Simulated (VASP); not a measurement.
```
CELL_PARAMETERS angstrom
      0.00000     3.22330     3.22330
      3.22330     0.00000     3.22330
      3.22330     3.22330     0.00000
ATOMIC_POSITIONS crystal
  Mg 0.25000 0.25000 0.25000
  Mg 0.75000 0.75000 0.75000
  Si 0.00000 0.00000 0.00000
```

Method: PBEsol GGA, VASP's PBE PAW potentials (set 64) (plane waves; VASP). Settings: 520 eV cut-off, 7×7×7 Γ-centred mesh, Gaussian smearing of 0.050 eV, potentials Mg Si.

Problem. Give the stress tensor in GPa (positive for a compressed cell).

Solution. 
```
-2.90   0.00   0.00
 0.00  -2.90   0.00
 0.00   0.00  -2.90
```
The pressure is its mean diagonal, -2.90 GPa.

The compound is Mg2Si in the antifluorite structure. This cell is one point of a volume scan, at 1.06 of the reference volume.
